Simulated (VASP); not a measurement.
Here is the system:

```yaml
crystal:
  lattice:
    - [2.19221, -3.79702, 0.00000]
    - [2.19221, 3.79702, 0.00000]
    - [0.00000, 0.00000, 7.13745]
  atoms:
    - { symbol: Cd, position: [0.66667, 0.33333, 0.50010] }
    - { symbol: Cd, position: [0.33333, 0.66667, 0.00010] }
    - { symbol: Se, position: [0.66667, 0.33333, 0.87590] }
    - { symbol: Se, position: [0.33333, 0.66667, 0.37590] }
```

Calculation: PBE GGA, VASP's PBE PAW potentials (set 64) (plane waves; VASP 6.6.1). Numerical set-up: 480 eV cut-off, 12×12×6 Γ-centred mesh, Gaussian smearing of 0.050 eV, potentials Cd Se.

Each row applies one change to this cell, which was relaxed at other settings and keeps the small stress of the first row; at a fixed cut-off the stress holds a Pulay part, so it need not integrate to ΔE exactly. Stress is in GPa, positive when the cell is compressed; gaps are those on the k-mesh, and 0.00 means metallic.

```csv
change,ΔE (meV/atom),σxx,σyy,σzz,"largest shear component, with its sign (GPa)",gap (eV)
none,0.0,0.23,0.23,0.44,0.00,0.55
isotropic strain of +0.5 % with the ions relaxed,0.0,-0.41,-0.41,-0.27,0.00,0.52
isotropic strain of -0.5 % with the ions relaxed,1.9,0.98,0.98,1.11,0.00,0.58
isotropic strain of +1.0 % with the ions relaxed,1.8,-1.02,-1.02,-0.90,0.00,0.48
isotropic strain of -1.0 % with the ions relaxed,___,___,___,___,___,___
isotropic strain of +1.5 % with the ions relaxed,5.4,-1.59,-1.59,-1.47,0.00,0.45
isotropic strain of -1.5 % with the ions relaxed,11.9,2.57,2.57,2.73,0.00,0.65
isotropic strain of +2.0 % with the ions relaxed,10.5,-2.12,-2.12,-2.00,0.00,0.42
isotropic strain of -2.0 % with the ions relaxed,20.2,3.46,3.46,3.63,0.00,0.68
isotropic strain of +2.5 % with the ions relaxed,17.2,-2.60,-2.60,-2.51,0.00,0.39
isotropic strain of -2.5 % with the ions relaxed,___,___,___,___,___,___
isotropic strain of +3.0 % with the ions relaxed,25.3,-3.05,-3.05,-2.96,0.00,0.36
isotropic strain of -3.0 % with the ions relaxed,44.1,5.44,5.44,5.65,0.00,0.75
```

Question: Fill in the missing entries.

Answer: 
- isotropic strain of -1.0 % with the ions relaxed, ΔE (meV/atom): 5.8
- isotropic strain of -1.0 % with the ions relaxed, σxx: 1.74
- isotropic strain of -1.0 % with the ions relaxed, σyy: 1.74
- isotropic strain of -1.0 % with the ions relaxed, σzz: 1.89
- isotropic strain of -1.0 % with the ions relaxed, largest shear component, with its sign (GPa): 0.00
- isotropic strain of -1.0 % with the ions relaxed, gap (eV): 0.62
- isotropic strain of -2.5 % with the ions relaxed, ΔE (meV/atom): 30.9
- isotropic strain of -2.5 % with the ions relaxed, σxx: 4.42
- isotropic strain of -2.5 % with the ions relaxed, σyy: 4.42
- isotropic strain of -2.5 % with the ions relaxed, σzz: 4.60
- isotropic strain of -2.5 % with the ions relaxed, largest shear component, with its sign (GPa): 0.00
- isotropic strain of -2.5 % with the ions relaxed, gap (eV): 0.72

Failed runs are left out, and for metals the shear rows, which the mesh's noise covers.

The compound is CdSe in the wurtzite structure.
